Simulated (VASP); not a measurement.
# Cd2SeS (P-4m2) in VASP: single point with HSE06

Aim: the single point of Cd2SeS with HSE06.

All numbers are computed with VASP 6.6.1; they aren't measurements. Logs are shortened: lines on timing, memory, paths and dates and some standing lists are left out, and cuts for length are marked.

### 1 The cell of the first run

The structure is tetragonal, space group P-4m2 (No. 115). Conventional cell: a = 4.248 Å, b = 4.248 Å, c = 6.001 Å, α = 90.00°, β = 90.00°, γ = 90.00°. S (site symmetry -4m2) has 4 Cd at 2.56 Å within 3.4 Å. Cd (site symmetry 2mm) has 2 S at 2.56 Å and 2 Se at 2.64 Å within 3.4 Å. Within 3.5 Å of Se (site symmetry -4m2) lie 4 Cd at 2.64 Å.

### 2 Single point, HSE06

File POSCAR:

```
Cd2SeS
1.0
    4.2477476704      0.0000000000      0.0000000000
    0.0000000000      4.2477476704      0.0000000000
    0.0000000000      0.0000000000      6.0010680105
S Cd Se
1 2 1
Direct
    0.0000000000      0.0000000000      0.0000000000
    0.0000000000      0.5000000000      0.7619663855
    0.5000000000      0.0000000000      0.2380336145
    0.5000000000      0.5000000000      0.5000000000
```

File INCAR.step1:

```
PREC = Accurate
ENCUT = 400
EDIFF = 1E-5
ISMEAR = 0
SIGMA = 0.01
LREAL = F
LASPH = T
NELM = 120
ALGO = Normal
ISIF = 2
LWAVE = T
LCHARG = F
NBANDS = 26
GGA = PE
GGA_COMPAT = F
```

File INCAR.step2:

```
PREC = Accurate
ENCUT = 400
EDIFF = 1E-6
ISMEAR = 0
SIGMA = 0.01
LREAL = F
LASPH = T
NELM = 120
ALGO = Normal
ISIF = 2
LWAVE = F
LCHARG = F
GGA = PE
LHFCALC = T
HFSCREEN = 0.2079
PRECFOCK = Normal
NBANDS = 26
ISTART = 1
GGA_COMPAT = F
```

File KPOINTS:

```
regular mesh
0
Gamma
  4 4 2
```

Potentials or basis: VASP PAW PBE potentials, release 64 (S, Cd, Se).

Launch:

```console
> cat potpaw_PBE.64/S/POTCAR potpaw_PBE.64/Cd/POTCAR potpaw_PBE.64/Se/POTCAR > POTCAR
> cp INCAR.step1 INCAR
> mpirun -np 1 vasp_std > vasp.out
> cp INCAR.step2 INCAR
> mpirun -np 1 vasp_std > vasp.out
```

OUTCAR:

```text
PREC = Accurate
   ENCUT = 400
   EDIFF = 1E-6
   ISMEAR = 0
   LREAL = F
   LASPH = T
   NELM = 120
   ISIF = 2
   GGA = PE
   LHFCALC = T
   HFSCREEN = 0.2079
   PRECFOCK = Normal
   ISTART = 1

 ion  position               nearest neighbor table
   1  0.000  0.000  0.000-   2 2.56   3 2.56   2 2.56   3 2.56
   2  0.000  0.500  0.762-   1 2.56   1 2.56   4 2.64   4 2.64
   3  0.500  0.000  0.238-   1 2.56   1 2.56   4 2.64   4 2.64
   4  0.500  0.500  0.500-   2 2.64   3 2.64   3 2.64   2 2.64

  LATTYP: Found a simple tetragonal cell.
 ALAT       =     4.2477476704
 C/A-ratio  =     1.4127647111

  Lattice vectors:

 A1 = (   4.2477476704,   0.0000000000,   0.0000000000)
 A2 = (   0.0000000000,   4.2477476704,   0.0000000000)
 A3 = (   0.0000000000,   0.0000000000,   6.0010680105)

Analysis of symmetry for initial positions (statically):
=====================================================================
 Subroutine PRICEL returns:
 Original cell was already a primitive cell.

 Routine SETGRP: Setting up the symmetry group for a
 simple tetragonal supercell.

 Subroutine GETGRP returns: Found  8 space group operations
 (whereof  8 operations were pure point group operations)
 out of a pool of 16 trial point group operations.

The static configuration has the point symmetry D_2d.

Analysis of symmetry for dynamics (positions and initial velocities):
=====================================================================
 Subroutine PRICEL returns:
 Original cell was already a primitive cell.

 Routine SETGRP: Setting up the symmetry group for a
 simple tetragonal supercell.

 Subroutine GETGRP returns: Found  8 space group operations
 (whereof  8 operations were pure point group operations)
 out of a pool of 16 trial point group operations.

The dynamic configuration has the point symmetry D_2d.

 Subroutine INISYM returns: Found  8 space group operations
 (whereof  8 operations are pure point group operations),
 and found     1 'primitive' translations

----------------------------------------------------------------------------------------

                                     Primitive cell

  volume of cell :     108.2794

  direct lattice vectors                    reciprocal lattice vectors
     4.247747670  0.000000000  0.000000000     0.235418880  0.000000000  0.000000000
     0.000000000  4.247747670  0.000000000     0.000000000  0.235418880  0.000000000
     0.000000000  0.000000000  6.001068011     0.000000000  0.000000000  0.166637005

  length of vectors
     4.247747670  4.247747670  6.001068011     0.235418880  0.235418880  0.166637005

  position of ions in fractional coordinates (direct lattice)
     0.000000000  0.000000000  0.000000000
     0.000000000  0.500000000  0.761966386
     0.500000000  0.000000000  0.238033614
     0.500000000  0.500000000  0.500000000

  ion indices of the primitive-cell ions
   primitive index   ion index
                 1           1
                 2           2
                 3           3
                 4           4

----------------------------------------------------------------------------------------

 KPOINTS: regular mesh

Automatic generation of k-mesh.
 Grid dimensions read from file:
 generate k-points for:    4    4    2

 Generating k-lattice:

  Cartesian coordinates                     Fractional coordinates (reciprocal lattice)
     0.058854720  0.000000000  0.000000000     0.250000000  0.000000000  0.000000000
     0.000000000  0.058854720  0.000000000     0.000000000  0.250000000  0.000000000
     0.000000000  0.000000000  0.083318502     0.000000000  0.000000000  0.500000000

  Length of vectors
     0.058854720  0.058854720  0.083318502

  Shift w.r.t. Gamma in fractional coordinates (k-lattice)
     0.000000000  0.000000000  0.000000000

 Subroutine IBZKPT returns following result:
 ===========================================

 Found     12 irreducible k-points:

 Following reciprocal coordinates:
            Coordinates               Weight
  0.000000  0.000000  0.000000      1.000000
  0.250000  0.000000  0.000000      4.000000
  0.500000  0.000000  0.000000      2.000000
  0.250000  0.250000  0.000000      4.000000
  0.500000  0.250000  0.000000      4.000000
  0.500000  0.500000  0.000000      1.000000
  0.000000  0.000000  0.500000      1.000000
  0.250000  0.000000  0.500000      4.000000
  0.500000  0.000000  0.500000      2.000000
  0.250000  0.250000  0.500000      4.000000
  0.500000  0.250000  0.500000      4.000000
  0.500000  0.500000  0.500000      1.000000
   k-points           NKPTS =     12   k-points in BZ     NKDIM =     32   number of bands    NBANDS=     26
   number of dos      NEDOS =    301   number of ions     NIONS =      4
   total plane-waves  NPLWV =  31360
   dimension x,y,z NGX =    28 NGY =   28 NGZ =   40
   dimension x,y,z NGXF=    56 NGYF=   56 NGZF=   80
   ions per type =               1   2   1
   NGX,Y,Z   is equivalent  to a cutoff of  10.96, 10.96, 11.08 a.u.
   NGXF,Y,Z  is equivalent  to a cutoff of  21.92, 21.92, 22.16 a.u.
 SYSTEM =  unknown system
   PREC   = accura    normal or accurate (medium, high low for compatibility)
   ISTART =      1    job   : 0-new  1-cont  2-samecut
   ICHARG =      0    charge: 1-file 2-atom 10-const
   ISPIN  =      1    spin polarized calculation?
   LNONCOLLINEAR =      F non collinear calculations
   LSORBIT =      F    spin-orbit coupling
   LASPH  =      T    aspherical Exc in radial PAW
   ENCUT  =  400.0 eV  29.40 Ry    5.42 a.u.   6.93  6.93  9.79*2*pi/ulx,y,z
   NELM   =    120;   NELMIN=  2; NELMDL=  0     # of ELM steps
   EDIFF  = 0.1E-05   stopping-criterion for ELM
   LREAL  =      F    real-space projection
   EDIFFG = 0.1E-04   stopping-criterion for IOM
   NSW    =      0    number of steps for IOM
   IBRION =     -1    ionic relax: 0-MD 1-quasi-New 2-CG
   NFREE  =      0    steps in history (QN), initial steepest desc. (CG)
   ISIF   =      2    stress and relaxation
   ISYM   =      3    0-nonsym 1-usesym 2-fastsym
   POTIM  = 0.5000    time-step for ionic-motion
   TEBEG  =    0.0;   TEEND  =   0.0 temperature during run
   PSTRESS=    0.0 pullay stress
   NELECT =      36.0000    total number of electrons
   NUPDOWN=      -1.0000    fix difference up-down
   EMIN   =  10.00;   EMAX   =-10.00  energy-range for DOS
   EFERMI =   0.00;   METHOD = LEGACY
   ISMEAR =     0;   SIGMA  =   0.01  broadening in eV -4-tet -1-fermi 0-gaus
   EFERMI_NEDOS =   21; number of points for ismear=-14 and -15
   IALGO  =     38    algorithm
   IMIX   =      1    mixing-type and parameters
     AMIX     =   0.40;   BMIX     =  1.00
     AMIX_MAG =   1.60;   BMIX_MAG =  1.00
  volume/ion in A,a.u.               =      27.07       182.68
  Fermi-wavevector in a.u.,A,eV,Ry     =   1.134123  2.143183 17.500304  1.286236
  Thomas-Fermi vector in A             =   2.270827
   LORBIT       =      0    0 simple, 1 ext, 2 COOP (PROOUT), +10 PAW based schemes
   GGA     = PE    functional components
   LHFCALC =     T    Hartree Fock is set to
   PRECFOCK=normal    Normal, Fast or Accurate (Low or Medium for compatibility)
   ENCUT4O =  -1.0   cutoff for four orbital integrals eV
   NKREDX  =     1    reduce k-point grid by
   NKREDY  =     1    reduce k-point grid by
   NKREDZ  =     1    reduce k-point grid by
   AEXX    =    0.2500 exact exchange contribution
   HFSCREEN=    0.2079 screening length (either q_TF or 0.3 A-1)
   HFSCREENC=   0.2079 screening length for correlation (either q_TF or 0.3 A-1)
   ENCUTFOCK=  -1.0 apply spherical cutoff to Coloumb kernel
   IVDW    =     0    specifies the selected vdW correction
   LEPSILON=     F    determine dielectric tensor
   LRPA    =     F    only Hartree local field effects (RPA)
 non-spin polarized calculation
 Gauss-broadening in eV      SIGMA  =   0.01
  energy-cutoff  :      400.00
  volume of cell :      108.28
 maximum number of plane-waves:      1990
 NGX is ok and might be reduce to    28
  NGX = 24; NGY = 24; NGZ = 30

 number of electron      36.0000033 magnetization

 Free energy of the ion-electron system (eV)
  ---------------------------------------------------
  ext. energy  EPLUGINS =         0.00000000
  ---------------------------------------------------
  free energy    TOTEN  =       -14.41370011 eV

  energy without entropy =      -14.41370011  energy(sigma->0) =      -14.41370011

 E-fermi :   0.4158     XC(G=0):  -7.4038

 val. band max:        0.3530845256   @ k =   0.0000   0.0000   0.0000
 cond. band min:       2.0890853666   @ k =   0.0000   0.0000   0.0000
 fundamental gap:      1.7360008410
 Fermi energy:         0.4157604084

 k-point     1 :       0.0000    0.0000    0.0000
  band No.  band energies     occupation
      1     -13.1740      2.00000
      2     -12.6362      2.00000
      3      -8.6197      2.00000
      4      -8.6197      2.00000
      5      -8.6159      2.00000
      6      -8.4055      2.00000
[... 18 lines left out ...]
     25      10.6465      0.00000
     26      12.0309      0.00000

 k-point     2 :       0.2500    0.0000    0.0000
  band No.  band energies     occupation
      1     -13.0286      2.00000
      2     -12.6450      2.00000
      3      -8.5819      2.00000
      4      -8.5581      2.00000
      5      -8.4735      2.00000
      6      -8.4415      2.00000
[... 18 lines left out ...]
     25       9.7789      0.00000
     26      10.2979      0.00000

 k-point     3 :       0.5000    0.0000    0.0000
  band No.  band energies     occupation
      1     -12.8174      2.00000
      2     -12.7161      2.00000
      3      -8.5077      2.00000
      4      -8.4981      2.00000
      5      -8.4788      2.00000
      6      -8.4672      2.00000
[... 18 lines left out ...]
     25       8.7617      0.00000
     26       8.9683      0.00000

 k-point     4 :       0.2500    0.2500    0.0000
  band No.  band energies     occupation
      1     -12.9092      2.00000
      2     -12.6309      2.00000
      3      -8.4938      2.00000
      4      -8.4891      2.00000
      5      -8.4422      2.00000
      6      -8.4121      2.00000
[... 18 lines left out ...]
     25       9.3883      0.00000
     26       9.5299      0.00000

 k-point     5 :       0.5000    0.2500    0.0000
  band No.  band energies     occupation
      1     -12.7555      2.00000
      2     -12.6489      2.00000
      3      -8.4529      2.00000
      4      -8.4354      2.00000
      5      -8.4159      2.00000
      6      -8.4097      2.00000
[... 18 lines left out ...]
     25      10.4290      0.00000
     26      10.8369      0.00000

 k-point     6 :       0.5000    0.5000    0.0000
  band No.  band energies     occupation
      1     -12.6936      2.00000
      2     -12.5813      2.00000
      3      -8.4074      2.00000
      4      -8.4074      2.00000
      5      -8.3617      2.00000
      6      -8.3405      2.00000
[... 18 lines left out ...]
     25      11.7356      0.00000
     26      12.2790      0.00000

 k-point     7 :       0.0000    0.0000    0.5000
  band No.  band energies     occupation
      1     -12.9466      2.00000
      2     -12.8545      2.00000
      3      -8.5142      2.00000
      4      -8.5142      2.00000
      5      -8.4667      2.00000
      6      -8.4667      2.00000
[... 18 lines left out ...]
     25       9.4564      0.00000
     26       9.4575      0.00000

 k-point     8 :       0.2500    0.0000    0.5000
  band No.  band energies     occupation
      1     -12.8806      2.00000
      2     -12.7838      2.00000
      3      -8.5352      2.00000
      4      -8.5239      2.00000
      5      -8.5107      2.00000
      6      -8.4863      2.00000
[... 18 lines left out ...]
     25       8.5764      0.00000
     26       8.8171      0.00000

 k-point     9 :       0.5000    0.0000    0.5000
  band No.  band energies     occupation
      1     -12.8145      2.00000
      2     -12.7125      2.00000
      3      -8.5347      2.00000
      4      -8.5250      2.00000
      5      -8.5073      2.00000
      6      -8.5052      2.00000
[... 18 lines left out ...]
     25       8.5070      0.00000
     26       9.1548      0.00000

 k-point    10 :       0.2500    0.2500    0.5000
  band No.  band energies     occupation
      1     -12.8175      2.00000
      2     -12.7162      2.00000
      3      -8.5063      2.00000
      4      -8.4979      2.00000
      5      -8.4854      2.00000
      6      -8.4637      2.00000
[... 18 lines left out ...]
     25       8.8766      0.00000
     26       8.8903      0.00000

 k-point    11 :       0.5000    0.2500    0.5000
  band No.  band energies     occupation
      1     -12.7546      2.00000
      2     -12.6482      2.00000
      3      -8.4891      2.00000
      4      -8.4856      2.00000
      5      -8.4575      2.00000
      6      -8.4363      2.00000
[... 18 lines left out ...]
     25       9.6220      0.00000
     26       9.6235      0.00000

 k-point    12 :       0.5000    0.5000    0.5000
  band No.  band energies     occupation
      1     -12.6948      2.00000
      2     -12.5836      2.00000
      3      -8.4520      2.00000
      4      -8.4177      2.00000
      5      -8.4177      2.00000
      6      -8.3832      2.00000
[... 18 lines left out ...]
     25       9.1786      0.00000
     26       9.1786      0.00000

------------------------ aborting loop because EDIFF is reached ----------------------------------------

  FORCE on cell =-STRESS in cart. coord.  units (eV):
  Direction    XX          YY          ZZ          XY          YZ          ZX
  --------------------------------------------------------------------------------------
  -------------------------------------------------------------------------------------
  Total        0.0705618      0.0705618     -0.0369275      0.0000000     -0.0000000      0.0000000
  in kB        1.0440818      1.0440818     -0.5464045      0.0000000     -0.0000000      0.0000000
  external PRESSURE =       0.5139197 kB  Pullay stress =       0.0000000 kB

 VOLUME and BASIS-vectors are now :
 -----------------------------------------------------------------------------
  energy-cutoff  :      400.00
  volume of cell :      108.28
      direct lattice vectors                 reciprocal lattice vectors
     4.247747670  0.000000000  0.000000000     0.235418880  0.000000000  0.000000000
     0.000000000  4.247747670  0.000000000     0.000000000  0.235418880  0.000000000
     0.000000000  0.000000000  6.001068011     0.000000000  0.000000000  0.166637005

 POSITION                                       TOTAL-FORCE (eV/Angst)
 -----------------------------------------------------------------------------------
      0.00000      0.00000      0.00000         0.000000      0.000000      0.000000
      0.00000      2.12387      4.57261         0.000000     -0.000000     -0.017250
      2.12387      0.00000      1.42846         0.000000      0.000000      0.017250
      2.12387      2.12387      3.00053         0.000000      0.000000      0.000000
 -----------------------------------------------------------------------------------
    total drift:                                0.000000     -0.000001     -0.000005

  FREE ENERGIE OF THE ION-ELECTRON SYSTEM (eV)
  ---------------------------------------------------
  free  energy   TOTEN  =       -14.4137001112 eV

  energy  without entropy=      -14.4137001112  energy(sigma->0) =      -14.41370011
```

Run time: 41 min. Hardware: 1 thread of Intel Xeon 8259CL, shared host; peak memory 0.32 GiB.

What came out:

* Free energy: -14.4137 eV
* Pressure: 0.1 GPa
* Largest force: 0.017 eV/Å
* Band gap on the k mesh: 1.74 eV

Forces in eV/Å, atoms in the order of the input:
```
S    0.000  0.000  0.000
Cd   0.000  0.000 -0.017
Cd   0.000  0.000  0.017
Se   0.000  0.000  0.000
```

Stress tensor (GPa, compression positive):
```
 0.10  0.00  0.00
 0.00  0.10  0.00
 0.00  0.00 -0.05
```

Levels at points of the mesh, in eV from the valence-band top:
```tsv
k point	band 14	band 15	band 16	band 17	band 18	band 19	band 20	band 21	band 22	band 23
(0.00, 0.00, 0.00)	-2.00	-2.00	-0.05	0.00	0.00	1.74	4.20	5.01	7.30	7.30
(0.50, 0.00, 0.00)	-3.60	-2.17	-2.08	-1.14	-0.52	4.94	5.10	6.68	7.16	7.40
(0.50, 0.50, 0.00)	-4.23	-2.15	-1.93	-1.93	-1.75	3.98	4.39	5.02	5.02	10.08
(0.00, 0.00, 0.50)	-2.53	-1.39	-1.39	-0.79	-0.79	4.33	4.37	5.43	5.61	8.91
(0.50, 0.00, 0.50)	-4.47	-1.12	-0.86	-0.76	-0.50	3.54	3.77	7.64	7.67	7.85
(0.50, 0.50, 0.50)	-4.10	-2.43	-2.33	-2.33	-2.19	6.16	6.27	6.31	6.31	7.85
```

Caveat: the k points lie up to 0.52 Å⁻¹ apart; the PAW data sets were made with another functional, which shifts forces and pressure a little.
